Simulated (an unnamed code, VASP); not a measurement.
# Hf2Sc (Hf-Sc-Hf stack, (111) layers) in two plane-wave programs

Aim: how closely do two programs agree when they are given the same cell, functional and k mesh? Of the first pair: The structure shown is the start of the unnamed-code relaxation below; VASP solves that cell, so the two are compared at the walk's first step.

Main program and level: unnamed code; plane waves, with VASP 6.6.1 beside it; PBE.

### 1. The starting structure

The cell holds 3 atoms: 2 Hf and 1 Sc. Cell: a = 3.283 Å, b = 3.283 Å, c = 34.524 Å, α = 90.0°, β = 90.0°, γ = 120.0°. It derives from Hf2Sc. Vacuum lies along c. The height across the vacuum is the one that the program set for its solve, not the one typed.

### 2. The unnamed code: relaxation, PBE

The unnamed code runs on its PAW soft_1 files.

The two programs are compared at the cell with which this relaxation starts, whose forces are those of its first step.

Contents of input.yaml:

```yaml
crystal:
  lattice:
    - [3.28344, 0.0, 0.0]
    - [-1.64172, 2.84354, 0.0]
    - [0.0, 0.0, 16.36184]
  atoms:
    - { symbol: Hf, position: [0.0, 0.0, 0.33614806] }
    - { symbol: Sc, position: [0.33333333, 0.66666667, 0.5] }
    - { symbol: Hf, position: [0.66666667, 0.33333333, 0.66385194] }
  periodic: [true, true, false]
kpoints:
  mp_grid: { grid: [12, 12, 1] }
hamiltonian:
  xc: pbe
  pseudopotentials: { kind: paw, paw: { folder: soft_1 } }
scf:
  occupations: { method: gaussian, width: 0.1 }
output:
  forces: true
  stress: true
  eigenvalues: true
relax:
  adjacent_minimum: "off"
  f_tol: 0.005
  max_steps: 80
  cell: { stress_2d_tol: 0.02 }
```

Started as:

```bash
> dft run input.yaml --threads 4 --pin off --max-ram 12288MiB --backend cpu --events-out ev --progress --plain --runs-dir out
```

Numbers of over 12 decimals in the logs are rounded to 6 here.

Log:

```text
Warning: crystal.periodic: the lattice vector that does not repeat stood 0.000° off the slab's normal, 16.362 Å along it as the deck builds it. The run solves the slab on a vector along the normal, 34.524 Å long, with every atom where it was (on the deck's vector they left 11.00 Å outside them, and the widest stretch free of ions among them is 2.68 Å). A fractional position that the run reports is one of the run's ce [...]
crystal.periodic: the lattice vector that does not repeat stood 0.000° off the slab's normal, 16.362 Å along it as the deck builds it. The run solves the slab on a vector along the normal, 34.524 Å long, with every atom where it was (on the deck's vector they left 11.00 Å outside them, and the widest stretch free of ions among them is 2.68 Å). A fractional position that the run reports is one of the run's cell, which [...]
Engine: dft, aarch64-unknown-linux-gnu
Pseudopotentials: kind: paw
Pseudopotential: Hf, paw, valence charge 26, recommended cutoff 420 eV (normal), soft_1/Hf.paw
Pseudopotential: Sc, paw, valence charge 11, recommended cutoff 420 eV (normal), soft_1/Sc.paw
Functional definition: PBE
  parameter kappa = 0.804
  parameter beta = 0.066725
  exchange = pbe_x(kappa = kappa, mu = beta*pi^2/3)
  correlation = pbe_c(beta = beta)
Crystal: 3 atoms, lattice volume = 322.334 Å³
Basis set: ecut = 420 eV, 6403 PW (Γ), exchange–correlation on 48×48×480 points (8 copies of the dense FFT grid, shifted against one another)
Bands: 38, of which v1, the nominal top of the filled ones, is band 32 counted from 1 (31 counted from 0)
Symmetry: 12 space group operations
Space group: P-3m1 (ITA 164), of the structure as read, at distance tolerance 6.9e-5 Å
k-points: 19 of 144
Non-local potential: Hf, projectors of the file, l = 0: 3, l = 1: 2, l = 2: 2, l = 3: 3
Non-local potential: Sc, projectors of the file, l = 0: 3, l = 1: 2, l = 2: 3, l = 3: 1
PAW form: soft (Blöchl's): semilocal exchange-correlation on the pseudo side does not see the compensation charge
PAW one-centre angular grid: Hf, 590 points (default); XC on 64 Gauss nodes
PAW one-centre angular grid: Sc, 590 points (default); XC on 64 Gauss nodes
Initial density: superposition of atomic densities (neutral atoms: chi_scale 0, normalization atom)
Initial wavefunctions: pseudopotential atomic-orbital guess
Functional: x = pbe(κ = 0.804, μ = 0.219515), c = pbe(β = 0.066725)
SCF iter   1: F=—  HF=-33579.865858 eV  |F-HF|=—  |Δ(HF+E_count)|=         —  Δρ=2.87e-2  dr2=3.39e1  ethr=3.10e-3  ⟨swp⟩=10.4  Hψ=3833  notcnv=0
preconditioner: auto → LDOS  [metal: Δε(μ)=0.100 eV  Ē_g=9.967 eV  σ=0.100 eV  W_gap=0.44  n_scr=22 (ndim 8)  ℏωp=12.9 eV  f_vac=0.708  D(μ)=6.18/eV (n_scr^D=20)  β→1.0]
SCF iter   2: F=—  HF=-33577.833070 eV  |F-HF|=—  |Δ(HF+E_count)|=    2.03e0  Δρ=1.64e-2  dr2=4.40e0  ethr=3.10e-3  ⟨swp⟩=4.2  Hψ=1785  notcnv=0  defer=21
[...]
SCF iter   7: F=-33578.014482 eV  HF=-33578.014482 eV  |F-HF|=5.69e-8  |Δ(HF+E_count)|=   1.12e-7  Δρ=1.82e-6  dr2=2.88e-8  ethr=4.84e-11  ⟨swp⟩=10.2  Hψ=4882  notcnv=0
SCF 5 converged in 7 iterations: F = -33578.014482 eV  dr2 = 2.88e-8
relax step   5: F+E_penalty+E_count = -33578.01448210 eV  Δ(F+E_penalty+E_count) = -8.484e-5 eV  max|allowed force component| = 1.257e-3 eV/Å  Δτ_max = 0.0049 Å  P = -0.020 N/m  Ω = 285.405 Å³  energy of the carried Pulay correction = +1.461e-3 eV  fix = [c, alpha, beta]  reactions: c -0.000 N/m  (7 SCF iters, dr2 threshold 3.05e-8 eV, accepted)
[...]
relax step   6: F+E_penalty+E_count = -33578.01448887 eV  Δ(F+E_penalty+E_count) = -6.774e-6 eV  max|allowed force component| = 4.381e-5 eV/Å  Δτ_max = 0.0009 Å  P = -0.000 N/m  Ω = 285.312 Å³  energy of the carried Pulay correction = +1.464e-3 eV  fix = [c, alpha, beta]  reactions: c -0.000 N/m  (8 SCF iters, dr2 threshold 4.44e-10 eV, accepted)
[...]
relax step   7: F+E_penalty+E_count = -33578.01325835 eV  Δ(F+E_penalty+E_count) = +1.231e-3 eV  max|allowed force component| = 1.113e-4 eV/Å  Δτ_max = 0.0000 Å  P = -0.011 N/m  Ω = 285.312 Å³  fix = [c, alpha, beta]  reactions: c -0.000 N/m  stress off target by 1.10e-2 N/m on what of the cell is left free  SCF on the basis re-selected at this cell (its energy is not comparable with the rows above)  (10 SCF iters)
basis re-selected at this cell: Δ(F+E_penalty+E_count) = +1.231e-3 eV, ΔP = -0.011 N/m vs the last step (what re-selecting the basis moved, of the pressure what is left beyond the Pulay correction that the steps carried, after the strain that the cell walked since its last selection, with what the two solves' SCF thresholds leave and, on support functions, any second-order correction that the steps lacked; it is no m [...]
SCF converged after 10 iterations
Free energy (F): -33578.013258 eV
Harris-Foulkes:  -33578.013258 eV  (|F-HF|=1.96e-10)
Internal energy: -33577.970949 eV  (E = F + TS)
E sigma→0 (E₀):  -33577.992104 eV
Entropy (-TS):   -0.042309 eV (-14.103 meV/atom)
Fermi energy:    -4.344868 eV
--- Per-component energies (eV) ---
  E_band       = -1504.367938
  E_kinetic    = 1026.815809
  E_local      = -269426.590327  (includes V_loc(G=0)·N_el)
  E_nonlocal   = 256.495784
  E_hartree    = 133768.700353
  E_xc         = -617.696023
  E_vxc        = -613.276067  (∫ρ·V_xc dr)
  E_paw        = -16381.560382  (= ΣΔE_a)
  E_vpaw       = -285.213988  (= ΣTr[D̂ρ^β])
  E_aug_tail   = 0.000207  (compensation charges beyond the density's cutoff)
  E_ewald      = 117795.863630
  E_smearing   = -0.042309  (= −TS)
  E_closure    = -0.000000  (closes the sum)
  Σ components = -33578.013258   (vs F -33578.013258, Δ=0.00e0)
--- Forces (eV/Å), atoms counted from 1 ---
  atom   1  Hf    -0.00000000    -0.00000000    -0.00011126
  atom   2  Sc     0.00000000     0.00000000     0.00000000
  atom   3  Hf     0.00000000     0.00000000     0.00011126
  max |Σ_I F_I| component: 9.25e-18 eV/Å
--- 2D stress c σ (N/m, compression-positive) ---
       -0.010984       0.000000      -0.000000
       -0.000000      -0.010984      -0.000000
       -0.000000      -0.000000      -0.000000
  P = ½ c Tr σ = -0.0110 N/m
--- Band table (eV; the first three rows and the last of 19) ---
  k-point 0: bands = [... 28 lower, -7.5269, -4.4591, -4.3549, -4.0827, -3.2806, -2.8422, -2.8422, -2.6749, ... 2 higher]
  k-point 1: bands = [... 28 lower, -7.3434, -4.4172, -4.3328, -4.1890, -3.3306, -3.0836, -2.8464, -2.6456, ... 2 higher]
  k-point 2: bands = [... 28 lower, -6.8468, -4.5883, -4.3540, -4.2529, -3.6707, -3.5850, -2.9796, -2.6547, ... 2 higher]
  k-point 18: bands = [... 28 lower, -5.2496, -4.6726, -4.6726, -4.3726, -4.0887, -4.0887, -4.0124, -3.8577, ... 2 higher]
--- Relaxed structure (6 steps of the walk, 6 accepted, 1 SCFs on fresh bases) ---
  F+E_penalty+E_count = -33578.01325835 eV   max|allowed force component| = 1.113e-4 eV/Å   (the final SCF, on the basis selected at the relaxed cell)
  cell:  # Å, volume = 285.3121 Å³
    - [3.089131, 0.0, 0]
    - [-1.544565, 2.675266, 0]
    - [0, 0, 34.523677]
  atoms:
    - { symbol: Hf, position: [0, 0, 0.161006] }
    - { symbol: Sc, position: [0.333333, 0.666667, 0.236965] }
    - { symbol: Hf, position: [0.666667, 0.333333, 0.312925] }
```

Wall time 27 s (4 threads of Arm Neoverse V2, shared host); peak memory 0.78 GiB.

### 3. VASP: single point, PBE, start cell, pair 1

The same cell, functional, mesh and smearing now go to VASP, with its own data sets.

Lines of VASP's logs that name or quote its potential files are left out.

Contents of INCAR:

```
SYSTEM = Hf2Sc
PREC = Accurate
ENCUT = 400
EDIFF = 1E-06
NELM = 120
ISMEAR = 0
SIGMA = 0.1
LREAL = .FALSE.
ALGO = Normal
GGA = PE
NBANDS = 21
LASPH = .TRUE.
LORBIT = 11
LWAVE = .FALSE.
LCHARG = .FALSE.
ISIF = 2
LDIPOL = .TRUE.
IDIPOL = 3
DIPOL = 0.5 0.5 0.237
LVHAR = .TRUE.
GGA_COMPAT = .FALSE.
NELMDL = -8
KPAR = 2
```

Contents of POSCAR:

```
Hf2Sc
1.0
    3.2834390000      0.0000000000      0.0000000000
   -1.6417190000      2.8435410000      0.0000000000
    0.0000000000      0.0000000000     34.5236770000
Hf Sc
2 1
Direct
    0.0000000000      0.0000000000      0.1593109853
    0.6666664636      0.3333333333      0.3146199925
    0.3333332318      0.6666666667      0.2369654889
```

Contents of KPOINTS:

```
Automatic mesh
0
Gamma
12 12 1
0 0 0
```

PAW data sets: Hf_pv and Sc_sv (PBE family, release 64).

Started as:

```bash
> mpirun -np 2 vasp_std
```

Log:

```text
[banner, memory and clock lines left out]
running    2 mpi-ranks, on    1 nodes
 distrk:  each k-point on    1 cores,    2 groups
 distr:  one band on    1 cores,    1 groups

 POSCAR found type information on POSCAR HfSc
 POSCAR found :  2 types and       3 ions
 LDA part: xc-table for (Slater+PW92), standard interpolation
 POSCAR, INCAR and KPOINTS ok, starting setup
 FFT: planning ... GRIDC
 FFT: planning ... GRID_SOFT
 FFT: planning ... GRID
 WAVECAR not read
 entering main loop
       N       E                     dE             d eps       ncg     rms          rms(c)
DAV:   1     0.151644944358E+03    0.15164E+03   -0.14654E+04  1254   0.902E+02
DAV:   2    -0.134116432600E+02   -0.16506E+03   -0.16022E+03   915   0.314E+02
DAV:   3    -0.251812269970E+02   -0.11770E+02   -0.10965E+02  1189   0.723E+01
DAV:   4    -0.259431047890E+02   -0.76188E+00   -0.70157E+00  1115   0.149E+01
DAV:   5    -0.260349840055E+02   -0.91879E-01   -0.88712E-01  1285   0.402E+00
DAV:   6    -0.260370557707E+02   -0.20718E-02   -0.20538E-02  1197   0.543E-01
DAV:   7    -0.260372361513E+02   -0.18038E-03   -0.18016E-03  1272   0.130E-01
DAV:   8    -0.260372410215E+02   -0.48702E-05   -0.48614E-05   973   0.155E-02    0.462E+01
DAV:   9    -0.247927895339E+02    0.12445E+01   -0.11586E+01  1117   0.141E+01    0.328E+01
DAV:  10    -0.349577135078E+02   -0.10165E+02   -0.49106E+01  1276   0.340E+01    0.281E+01
DAV:  11    -0.270828577217E+02    0.78749E+01   -0.21365E+02  1282   0.828E+01    0.156E+01
DAV:  12    -0.251172469284E+02    0.19656E+01   -0.75356E+00  1128   0.148E+01    0.856E+00
DAV:  13    -0.240843701721E+02    0.10329E+01   -0.17262E+00  1244   0.782E+00    0.516E+00
DAV:  14    -0.237667380798E+02    0.31763E+00   -0.31530E-01  1200   0.454E+00    0.370E+00
[...]
DAV:  25    -0.234920614711E+02   -0.87017E-04   -0.10686E-04  1268   0.790E-02    0.513E-02
DAV:  26    -0.234920458641E+02    0.15607E-04   -0.13514E-04  1201   0.965E-02    0.974E-03
DAV:  27    -0.234920688724E+02   -0.23008E-04   -0.16983E-05  1255   0.309E-02    0.876E-03
DAV:  28    -0.234920815313E+02   -0.12659E-04   -0.14882E-06   658   0.725E-03    0.666E-03
DAV:  29    -0.234920844148E+02   -0.28835E-05   -0.42713E-07   616   0.433E-03    0.539E-03
DAV:  30    -0.234920881298E+02   -0.37150E-05   -0.21499E-06   831   0.123E-02    0.167E-03
DAV:  31    -0.234920907643E+02   -0.26346E-05   -0.70595E-07   693   0.498E-03    0.113E-03
DAV:  32    -0.234920915947E+02   -0.83034E-06   -0.72539E-08   529   0.253E-03
   1 F= -.23492092E+02 E0= -.23471810E+02  d E =-.405637E-01
```

Hardware: 2 MPI ranks of Intel Xeon Platinum 8375C at 2.90GHz (Ice Lake), shared host.

Parts of OUTCAR (step 3):

```text
ion  position               nearest neighbor table
   1  0.000  0.000  0.159-   3 3.28   3 3.28   3 3.28
   2  0.667  0.333  0.315-   3 3.28   3 3.28   3 3.28
   3  0.333  0.667  0.237-   1 3.28   2 3.28   2 3.28   1 3.28   1 3.28   2 3.28

  LATTYP: Found a hexagonal cell.
 ALAT       =     3.2834390000
 C/A-ratio  =    10.5144870972

 Subroutine GETGRP returns: Found 12 space group operations
 (whereof  6 operations were pure point group operations)

The static configuration has the point symmetry C_3v.
 The point group associated with its full space group is D_3d.

 Found     19 irreducible k-points:

   k-points           NKPTS =     19   k-points in BZ     NKDIM =     19   number of bands    NBANDS=     21

   dimension x,y,z NGX =    24 NGY =   24 NGZ =  240
   dimension x,y,z NGXF=    48 NGYF=   48 NGZF=  480

   ENCUT  =  400.0 eV  29.40 Ry    5.42 a.u.   5.35  5.35 56.30*2*pi/ulx,y,z

   NELECT =      31.0000    total number of electrons

 k-points in reciprocal lattice and weights: Automatic mesh
   0.00000000  0.00000000  0.00000000       0.007
   0.08333333  0.00000000  0.00000000       0.042
   0.16666667  0.00000000  0.00000000       0.042
   0.25000000  0.00000000  0.00000000       0.042
   0.33333333  0.00000000  0.00000000       0.042
   0.41666667  0.00000000  0.00000000       0.042
   0.50000000  0.00000000  0.00000000       0.021
   0.08333333  0.08333333  0.00000000       0.042
   0.16666667  0.08333333  0.00000000       0.083
[...]
0.33333333  0.25000000  0.00000000       0.083
   0.33333333  0.33333333  0.00000000       0.014

 dipolmoment           0.000000      0.000000     -0.000001 electrons x Angstroem

 average (electrostatic) potential at core
       1 -45.1160       2 -45.1160       3 -53.0429

 E-fermi :  -2.1526

 k-point     1 :       0.0000    0.0000    0.0000
  band No.  band energies     occupation
    ...
     11      -7.8563      2.00000
     12      -7.2676      2.00000
     13      -5.0846      2.00000
     14      -2.1174      0.61867
     15      -2.1173      0.61801
     16      -1.9304      0.00167
     17      -0.9652      0.00000
     18      -0.8718      0.00000
     19      -0.8718      0.00000
     20      -0.7026      0.00000
    ...

 k-point     2 :       0.0833    0.0000    0.0000
  band No.  band energies     occupation
    ...
     10     -29.9760      2.00000
     11      -7.6737      2.00000
     12      -7.0764      2.00000
     13      -4.9331      2.00000
     14      -2.1084      0.53227
     15      -2.0902      0.37747
     16      -2.0168      0.05474
     17      -1.1045      0.00000
     18      -1.0611      0.00000
     19      -0.7494      0.00000
    ...

 k-point     3 :       0.1667    0.0000    0.0000
  band No.  band energies     occupation
    ...
     11      -7.1535      2.00000
     12      -6.5362      2.00000
     13      -4.5150      2.00000
     14      -2.3165      1.97954
     15      -2.1282      0.73001
     16      -2.0115      0.04593
     17      -1.5222      0.00000
     18      -1.4638      0.00000
     19      -0.7852      0.00000
     20      -0.5829      0.00000
    ...

  Total       -5.5201952     -5.5201929     -2.5964881     -0.0000010     -0.0000000      0.0000000
  in kB      -27.4384468    -27.4384355    -12.9059933     -0.0000048     -0.0000000      0.0000000
  external PRESSURE =     -22.5942919 kB  Pullay stress =       0.0000000 kB

  energy-cutoff  :      400.00
  volume of cell :      322.33
      direct lattice vectors                 reciprocal lattice vectors
     3.283439000  0.000000000  0.000000000     0.304558726  0.175837045  0.000000000
    -1.641719000  2.843541000  0.000000000     0.000000000  0.351674198  0.000000000
     0.000000000  0.000000000 34.523677000     0.000000000  0.000000000  0.028965628

 POSITION                                       TOTAL-FORCE (eV/Angst)
 -----------------------------------------------------------------------------------
      0.00000      0.00000      5.50000        -0.000000      0.000000      0.476974
      1.64172      0.94785     10.86184         0.000000     -0.000000     -0.476974
     -0.00000      1.89569      8.18092         0.000000      0.000000     -0.000000
 -----------------------------------------------------------------------------------
    total drift:                                0.000561     -0.000000     -0.000052

  FREE ENERGIE OF THE ION-ELECTRON SYSTEM (eV)
  ---------------------------------------------------
  free  energy   TOTEN  =       -23.4920915947 eV

  energy  without entropy=      -23.4515279022  energy(sigma->0) =      -23.47180975

 vacuum level on the upper side and lower side of the slab         1.964         1.963

 total charge
# of ion       s       p       d       tot
------------------------------------------
    1        0.396   6.205   1.417   8.018
    2        0.396   6.205   1.417   8.018
    3        2.255   6.111   0.996   9.362
--------------------------------------------------
tot          3.048  18.521   3.830  25.398

[... 3 further parts left out ...]
```

The run ends at a pressure of -2.26 GPa, with forces up to 0.48 eV/Å.

### 4. Side by side

Known differences besides the potentials themselves: the unnamed code cuts the interaction across the vacuum, VASP repeats the sheet with a dipole correction (LDIPOL); the data sets hold 63 valence electrons in the unnamed code (on its PAW soft_1 files) and 31 in VASP; the cutoff is 420 eV in the unnamed code and 400 eV in VASP. Total energies have different zeros and are not compared.

Forces (eV/Å; atoms numbered as in POSCAR):

| atom | unnamed code x, y, z | VASP x, y, z |
| --- | --- | --- |
| Hf1 | 0.000, 0.000, 0.468 | 0.000, 0.000, 0.477 |
| Hf2 | 0.000, 0.000, -0.468 | 0.000, 0.000, -0.477 |
| Sc3 | 0.000, 0.000, 0.000 | 0.000, 0.000, 0.000 |

The forces differ by 4.1 meV/Å r.m.s., which is 1.8 % of the r.m.s. force of 0.225 eV/Å (both taken over all components). Where the cell holds vacuum, a pressure given here is an average over it and none of the material.

### 5. The unnamed code: relaxation, PBE

This run makes the geometry at which the two programs are then compared.

The structure compared here is the end of the unnamed-code relaxation.

This is the run of step 2 again, met here at its other cell.

### 6. VASP: single point, PBE, relaxed cell, pair 2

The same cell, functional, mesh and smearing now go to VASP, with its own data sets.

INCAR is that of step 3.

Contents of POSCAR:

```
Hf2Sc
1.0
    3.0891307046      0.0000000000      0.0000000000
   -1.5445653523      2.6752656658      0.0000000000
    0.0000000000      0.0000000000     34.5236769039
Hf Sc
2 1
Direct
    0.0000000000      0.0000000000      0.1610057826
    0.6666666667      0.3333333333      0.3129251965
    0.3333333333      0.6666666667      0.2369654896
```

KPOINTS is that of step 3.

Started as:

```bash
> mpirun -np 2 vasp_std
```

Log:

```text
[... set-up lines as in an earlier step ...]
 entering main loop
       N       E                     dE             d eps       ncg     rms          rms(c)
DAV:   1     0.161147923095E+03    0.16115E+03   -0.14920E+04  1238   0.918E+02
DAV:   2    -0.139381779942E+02   -0.17509E+03   -0.16891E+03   924   0.323E+02
DAV:   3    -0.254989018264E+02   -0.11561E+02   -0.10683E+02  1223   0.703E+01
DAV:   4    -0.262321756603E+02   -0.73327E+00   -0.66646E+00  1100   0.134E+01
[...]
DAV:  32    -0.238747823778E+02   -0.13846E-05   -0.15396E-07   547   0.346E-03    0.223E-03
DAV:  33    -0.238747836636E+02   -0.12858E-05   -0.20186E-07   569   0.351E-03    0.684E-04
DAV:  34    -0.238747844587E+02   -0.79509E-06   -0.10479E-07   571   0.326E-03
   1 F= -.23874784E+02 E0= -.23853588E+02  d E =-.423937E-01
```

Hardware: 2 MPI ranks of Intel Xeon Platinum 8375C at 2.90GHz (Ice Lake), shared host.

OUTCAR, selected parts (step 6):

```text
  Total       -0.1316525     -0.1316525     -0.0778233      0.0000000      0.0000000      0.0000000
  in kB       -0.7392977     -0.7392977     -0.4370186      0.0000000      0.0000000      0.0000000
  external PRESSURE =      -0.6385380 kB  Pullay stress =       0.0000000 kB

 POSITION                                       TOTAL-FORCE (eV/Angst)
 -----------------------------------------------------------------------------------
      0.00000      0.00000      5.55851        -0.000000     -0.000000      0.006697
      1.54457      0.89176     10.80333         0.000000      0.000000     -0.006697
     -0.00000      1.78351      8.18092         0.000000      0.000000      0.000000
 -----------------------------------------------------------------------------------
    total drift:                                0.000000     -0.000000     -0.000004

  FREE ENERGIE OF THE ION-ELECTRON SYSTEM (eV)
  ---------------------------------------------------
  free  energy   TOTEN  =       -23.8747844587 eV

  energy  without entropy=      -23.8323907616  energy(sigma->0) =      -23.85358761

[... 1 part as in an earlier step ...]

[... 2 further parts left out ...]
[key lines of the parts left out:]
E-fermi :  -2.1630
```

The run ends at a pressure of -0.06 GPa, with forces up to 0.0067 eV/Å.

(Continued in part 2 of 2.)

[Lines on the potential files, build, host, timing and source positions are cut from VASP's logs without a mark.]

[Logs are printed without paths, hosts, clocks, repeated set-up lines and the standing remarks that a program may print on its own settings, such as how far it seeks lower states.]

[Hosts, paths, dates, database ids (printed as entryN), source tags and the programs' standing remarks are cut or masked in the printed files.]

[VASP runs that did not converge can be left out without a line of their own.]
